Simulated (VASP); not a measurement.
# Ce8O15F (a cell with a defect) in VASP: further runs

The runs below take Ce8O15F (a cell with a defect) through single point, with PBEsol, HSE06.

Everything below comes from runs of VASP 6.6.1. Logs are shortened: lines on timing, memory, paths and dates and some standing lists are left out, and cuts for length are marked.

## (1) The cell of the first run

The cell holds a defect, 24 atoms: a = 7.647 Å, b = 7.647 Å, c = 7.647 Å, α = 60.00°, β = 60.00°, γ = 60.00°.

## (2) Single point, PBEsol

INCAR

```
SYSTEM = Ce8O15F
ALGO = Normal
EDIFF = 1E-6
ENCUT = 520
GGA = PS
ISIF = 2
ISMEAR = 0
LASPH = .True.
LCHARG = .False.
LREAL = Auto
LUSENCCL = .False.
LWAVE = .False.
NBANDS = 114
NELECT = 192.0
NELM = 100
PREC = Accurate
SIGMA = 0.01
```

KPOINTS

```
k-points
0
Gamma
  2 2 2
  0 0 0
```

POSCAR

```
Ce8O15F
1.0
    0.0000000000      5.4073000000      5.4073000000
    5.4073000000      0.0000000000      5.4073000000
    5.4073000000      5.4073000000      0.0000000000
Ce F O
8 1 15
Direct
   -0.0031785074     -0.0031785074     -0.0031785074
   -0.0031785074     -0.0031785074      0.5095355223
   -0.0031785074      0.5095355223     -0.0031785074
   -0.0000706330      0.5000235443      0.5000235443
    0.5095355223     -0.0031785074     -0.0031785074
    0.5000235443     -0.0000706330      0.5000235443
    0.5000235443      0.5000235443     -0.0000706330
    0.5000235443      0.5000235443      0.5000235443
    0.1250000000      0.1250000000      0.1250000000
    0.1229690245      0.1229690245      0.6270309755
    0.1229690245      0.6270309755      0.1229690245
    0.1229690245      0.6270309755      0.6270309755
    0.6270309755      0.1229690245      0.1229690245
    0.6270309755      0.1229690245      0.6270309755
    0.6270309755      0.6270309755      0.1229690245
    0.6250000000      0.6250000000      0.6250000000
    0.3750000000      0.3750000000      0.3750000000
    0.3711901304      0.3711901304      0.8788098696
    0.3711901304      0.8788098696      0.3711901304
    0.3711901304      0.8788098696      0.8788098696
    0.8788098696      0.3711901304      0.3711901304
    0.8788098696      0.3711901304      0.8788098696
    0.8788098696      0.8788098696      0.3711901304
    0.8750000000      0.8750000000      0.8750000000
```

Potentials or basis: VASP PAW PBE potentials, release 64 (Ce, F, O).

The run is started by

```console
cat potpaw_PBE.64/Ce/POTCAR potpaw_PBE.64/F/POTCAR potpaw_PBE.64/O/POTCAR > POTCAR
mpirun -np 1 vasp_std > vasp.out
```

OUTCAR:

```text
SYSTEM = Ce8O15F
   EDIFF = 1E-6
   ENCUT = 520
   GGA = PS
   ISIF = 2
   ISMEAR = 0
   LASPH = .True.
   LREAL = Auto
   NELECT = 192.0
   NELM = 100
   PREC = Accurate

 ion  position               nearest neighbor table
   1  0.997  0.997  0.997-  24 2.28  11 2.31  13 2.31  10 2.31  22 2.34  23 2.34  20 2.34   9 2.40

   2  0.997  0.997  0.510-  24 2.28  10 2.31  14 2.31  12 2.31  21 2.34  19 2.34  23 2.34   9 2.40

   3  0.997  0.510  0.997-  24 2.28  11 2.31  15 2.31  12 2.31  21 2.34  18 2.34  22 2.34   9 2.40
[... 13 lines left out ...]
  11  0.123  0.627  0.123-   3 2.31   1 2.31   4 2.35   7 2.35
  12  0.123  0.627  0.627-   2 2.31   3 2.31   8 2.35   4 2.35
  13  0.627  0.123  0.123-   5 2.31   1 2.31   6 2.35   7 2.35
  14  0.627  0.123  0.627-   2 2.31   5 2.31   8 2.35   6 2.35
[... 8 lines left out ...]
  23  0.879  0.879  0.371-   1 2.34   2 2.34   4 2.37   6 2.37
  24  0.875  0.875  0.875-   2 2.28   3 2.28   5 2.28   1 2.28

  LATTYP: Found a face centered cubic cell.
 ALAT       =    10.8146000000

  Lattice vectors:

 A1 = (   0.0000000000,   5.4073000000,   5.4073000000)
 A2 = (   5.4073000000,   0.0000000000,   5.4073000000)
 A3 = (   5.4073000000,   5.4073000000,   0.0000000000)

Analysis of symmetry for initial positions (statically):
=====================================================================
 Subroutine PRICEL returns:
 Original cell was already a primitive cell.

 Routine SETGRP: Setting up the symmetry group for a
 face centered cubic supercell.

 Subroutine GETGRP returns: Found 24 space group operations
 (whereof  6 operations were pure point group operations)
 out of a pool of 48 trial point group operations.

The static configuration has the point symmetry C_3v.
 The point group associated with its full space group is T_d .

Analysis of symmetry for dynamics (positions and initial velocities):
=====================================================================
 Subroutine PRICEL returns:
 Original cell was already a primitive cell.

 Routine SETGRP: Setting up the symmetry group for a
 face centered cubic supercell.

 Subroutine GETGRP returns: Found 24 space group operations
 (whereof  6 operations were pure point group operations)
 out of a pool of 48 trial point group operations.

The dynamic configuration has the point symmetry C_3v.
 The point group associated with its full space group is T_d .

[... 123 lines left out ...]
   NSW    =      0    number of steps for IOM
   IBRION =     -1    ionic relax: 0-MD 1-quasi-New 2-CG
   NFREE  =      0    steps in history (QN), initial steepest desc. (CG)
   ISIF   =      2    stress and relaxation
   ISYM   =      2    0-nonsym 1-usesym 2-fastsym
   POTIM  = 0.5000    time-step for ionic-motion
   TEBEG  =    0.0;   TEEND  =   0.0 temperature during run
   PSTRESS=    0.0 pullay stress
   NELECT =     192.0000    total number of electrons
   NUPDOWN=      -1.0000    fix difference up-down
   EMIN   =  10.00;   EMAX   =-10.00  energy-range for DOS
   EFERMI =   0.00;   METHOD = LEGACY
   ISMEAR =     0;   SIGMA  =   0.01  broadening in eV -4-tet -1-fermi 0-gaus
   EFERMI_NEDOS =   21; number of points for ismear=-14 and -15
   IALGO  =     38    algorithm
   IMIX   =      4    mixing-type and parameters
     AMIX     =   0.40;   BMIX     =  1.00
     AMIX_MAG =   1.60;   BMIX_MAG =  1.00
  volume/ion in A,a.u.               =      13.18        88.91
  Fermi-wavevector in a.u.,A,eV,Ry     =   1.386282  2.619692 26.147357  1.921777
  Thomas-Fermi vector in A             =   2.510612
   LORBIT       =      0    0 simple, 1 ext, 2 COOP (PROOUT), +10 PAW based schemes
   GGA     = PS    functional components
   LHFCALC =     F    Hartree Fock is set to
   AEXX    =    0.0000 exact exchange contribution
   IVDW    =     0    specifies the selected vdW correction
   LEPSILON=     F    determine dielectric tensor
   LRPA    =     F    only Hartree local field effects (RPA)
 non-spin polarized calculation
 Gauss-broadening in eV      SIGMA  =   0.01
  energy-cutoff  :      520.00
  volume of cell :      316.21
 maximum number of plane-waves:      8609
 NGX is ok and might be reduce to    60
   NGX = 29   NGY = 29   NGZ = 29

 number of electron     191.9999994 magnetization

 Free energy of the ion-electron system (eV)
  ---------------------------------------------------
  ext. energy  EPLUGINS =         0.00000000
  ---------------------------------------------------
  free energy    TOTEN  =      -225.24324239 eV

  energy without entropy =     -225.24324239  energy(sigma->0) =     -225.24324239

 E-fermi :   5.2556     XC(G=0): -11.5523

 val. band max:        5.1903866111   @ k =   0.5000   0.5000   0.0000
 cond. band min:       7.1116066299   @ k =   0.0000   0.0000   0.0000
 fundamental gap:      1.9212200188
 Fermi energy:         5.2556091284

 k-point     1 :       0.0000    0.0000    0.0000
  band No.  band energies     occupation
      1     -27.2251      2.00000
      2     -27.0019      2.00000
      3     -27.0019      2.00000
      4     -27.0019      2.00000
      5     -26.9976      2.00000
      6     -26.9136      2.00000
[... 322 lines left out ...]
    107       7.3185      0.00000
    108       7.3212      0.00000
 [bands above 108 left out]

------------------------ aborting loop because EDIFF is reached ----------------------------------------

  FORCE on cell =-STRESS in cart. coord.  units (eV):
  Direction    XX          YY          ZZ          XY          YZ          ZX
  --------------------------------------------------------------------------------------
  -------------------------------------------------------------------------------------
  Total      -11.2660054    -11.2660054    -11.2660054      0.0000000     -0.0000000     -0.0000000
  in kB      -57.0833097    -57.0833097    -57.0833097      0.0000000     -0.0000000     -0.0000000
  external PRESSURE =     -57.0833097 kB  Pullay stress =       0.0000000 kB

 VOLUME and BASIS-vectors are now :
 -----------------------------------------------------------------------------
  energy-cutoff  :      520.00
  volume of cell :      316.21
      direct lattice vectors                 reciprocal lattice vectors
     0.000000000  5.407300000  5.407300000    -0.092467590  0.092467590  0.092467590
     5.407300000  0.000000000  5.407300000     0.092467590 -0.092467590  0.092467590
     5.407300000  5.407300000  0.000000000     0.092467590  0.092467590 -0.092467590

 POSITION                                       TOTAL-FORCE (eV/Angst)
 -----------------------------------------------------------------------------------
     10.78023     10.78023     10.78023        -0.001587     -0.001587     -0.001587
      8.14532      8.14532     10.78023         0.001587      0.001587     -0.001587
      8.14532     10.78023      8.14532         0.001587     -0.001587      0.001587
      5.40755      8.11070      8.11070         0.001264     -0.001264     -0.001264
     10.78023      8.14532      8.14532        -0.001587      0.001587      0.001587
      8.11070      5.40755      8.11070        -0.001264      0.001264     -0.001264
[... 16 lines left out ...]
      6.75913      6.75913      9.50398        -0.000000     -0.000000     -0.004466
      9.46278      9.46278      9.46278         0.000000     -0.000000     -0.000000
 -----------------------------------------------------------------------------------
    total drift:                                0.000000      0.000000      0.000001

  FREE ENERGIE OF THE ION-ELECTRON SYSTEM (eV)
  ---------------------------------------------------
  free  energy   TOTEN  =      -225.2432423920 eV

  energy  without entropy=     -225.2432423920  energy(sigma->0) =     -225.24324239
```

stdout:

```text
Offloading initialized ...    1 GPUs detected
 POSCAR found type information on POSCAR CeF O
 POSCAR found :  3 types and      24 ions
 scaLAPACK will be used selectively (only on CPU)
 -----------------------------------------------------------------------------
|                                                                             |
|                                                                             |
|     You enforced a specific xc type in the INCAR file but a different       |
|     I HOPE YOU KNOW WHAT YOU ARE DOING!                                     |
|                                                                             |
 -----------------------------------------------------------------------------

 LDA part: xc-table for (Slater+PW92), standard interpolation
 POSCAR, INCAR and KPOINTS ok, starting setup
 FFT: planning ... GRIDC
 FFT: planning ... GRID_SOFT
 FFT: planning ... GRID
 WAVECAR not read
 entering main loop
 the old and the new charge density differ
 old charge density:   193.00000 new  192.00000
    0.864E+01
```

It took 2.1 min on 1 × NVIDIA H100 80GB with 1 thread of AMD EPYC 7R13 (Zen 3), shared host; peak memory 1.5 GiB.

What came out:

| Property | Result |
| --- | --- |
| Free energy | -225.2432 eV |
| Largest force | 0.004 eV/Å |

Forces in eV/Å, atoms in the order of the input:
```
Ce  -0.002 -0.002 -0.002
Ce   0.002  0.002 -0.002
Ce   0.002 -0.002  0.002
Ce   0.001 -0.001 -0.001
Ce  -0.002  0.002  0.002
Ce  -0.001  0.001 -0.001
Ce  -0.001 -0.001  0.001
Ce   0.001  0.001  0.001
F    0.000  0.000  0.000
O    0.000  0.000 -0.004
O    0.000 -0.004  0.000
O    0.004  0.000  0.000
O   -0.004  0.000  0.000
O    0.000  0.004  0.000
O    0.000  0.000  0.004
O    0.000  0.000  0.000
O    0.000  0.000  0.000
O    0.000  0.000  0.004
O    0.000  0.004  0.000
O   -0.004  0.000  0.000
O    0.004  0.000  0.000
O    0.000 -0.004  0.000
O    0.000  0.000 -0.004
O    0.000  0.000  0.000
```

Caveat: the k points lie up to 0.50 Å⁻¹ apart; the cell carries a net charge on a neutralising background, which shifts energy and pressure; the cell is charged against a uniform background, so pressure and absolute levels hang on convention; the PAW data sets were made with another functional, which shifts forces and pressure a little; spin-orbit coupling is left out, which moves the levels of the heavy elements; semilocal functionals describe open f shells poorly, which spoils levels, moments and volumes. Spin polarisation is off, so any magnetic state and its effect on volume and gap are missing.

## (3) Single point, HSE06

POSCAR is that of step 2.

INCAR.step1

```
SYSTEM = Ce8O15F
PREC = Accurate
ENCUT = 520
EDIFF = 1E-5
ISMEAR = 0
SIGMA = 0.01
LREAL = Auto
LASPH = .TRUE.
NELM = 60
ALGO = Normal
ISIF = 2
LWAVE = .TRUE.
LCHARG = .FALSE.
NBANDS = 114
GGA = PE
NELECT = 192.0
LUSENCCL = .FALSE.
```

INCAR.step2

```
SYSTEM = Ce8O15F
PREC = Accurate
ENCUT = 520
EDIFF = 1E-7
ISMEAR = 0
SIGMA = 0.01
LREAL = Auto
LASPH = .TRUE.
NELM = 60
ALGO = Normal
ISIF = 2
LWAVE = .FALSE.
LCHARG = .FALSE.
GGA = PE
LHFCALC = .TRUE.
HFSCREEN = 0.2079
PRECFOCK = Fast
NBANDS = 114
ISTART = 1
NELECT = 192.0
LUSENCCL = .FALSE.
```

KPOINTS

```
Automatic mesh
0
G
  2 2 2
  0 0 0
```

Potentials or basis: VASP PAW PBE potentials, release 64 (Ce, F, O).

The run is started by

```console
cat potpaw_PBE.64/Ce/POTCAR potpaw_PBE.64/F/POTCAR potpaw_PBE.64/O/POTCAR > POTCAR
cp INCAR.step1 INCAR
mpirun -np 1 vasp_std > vasp.out
cp INCAR.step2 INCAR
mpirun -np 1 vasp_std > vasp.out
```

It took 36 min on 1 × NVIDIA H100 80GB with 1 thread of AMD EPYC 7R13 (Zen 3), shared host; peak memory 1.5 GiB.

Results (log left out):

- Free energy: -262.3110 eV
- Largest force: 0.191 eV/Å

Forces on the atoms (eV/Å):
```
Ce  -0.110 -0.110 -0.110
Ce   0.110  0.110 -0.110
Ce   0.110 -0.110  0.110
Ce  -0.015  0.015  0.015
Ce  -0.110  0.110  0.110
Ce   0.015 -0.015  0.015
Ce   0.015  0.015 -0.015
Ce  -0.015 -0.015 -0.015
F    0.000  0.000  0.000
O    0.000  0.000 -0.032
O    0.000 -0.032  0.000
O    0.032  0.000  0.000
O   -0.032  0.000  0.000
O    0.000  0.032  0.000
O    0.000  0.000  0.032
O    0.000  0.000  0.000
O    0.000  0.000  0.000
O    0.000  0.000 -0.062
O    0.000 -0.062  0.000
O    0.062  0.000  0.000
O   -0.062  0.000  0.000
O    0.000  0.062  0.000
O    0.000  0.000  0.062
O    0.000  0.000  0.000
```

Levels at points of the mesh, in eV from the Fermi level:
| k point | band 92 | band 93 | band 94 | band 95 | band 96 | band 97 | band 98 | band 99 | band 100 | band 101 |
| --- | --- | --- | --- | --- | --- | --- | --- | --- | --- | --- |
| (0.00, 0.00, 0.00) | -0.78 | -0.78 | -0.63 | -0.63 | -0.63 | 3.46 | 3.46 | 3.46 | 3.47 | 3.60 |
| (0.50, 0.00, 0.00) | -0.49 | -0.49 | -0.42 | -0.34 | -0.34 | 3.58 | 3.58 | 3.60 | 3.61 | 3.62 |
| (0.50, 0.50, 0.00) | -0.32 | -0.29 | -0.09 | -0.06 | -0.06 | 3.56 | 3.56 | 3.63 | 3.63 | 3.64 |

Caveat: the k points lie up to 0.50 Å⁻¹ apart; the cell carries a net charge on a neutralising background, which shifts energy and pressure; the cell is charged against a uniform background, so pressure and absolute levels hang on convention; the PAW data sets were made with another functional, which shifts forces and pressure a little; spin-orbit coupling is left out, which moves the levels of the heavy elements.
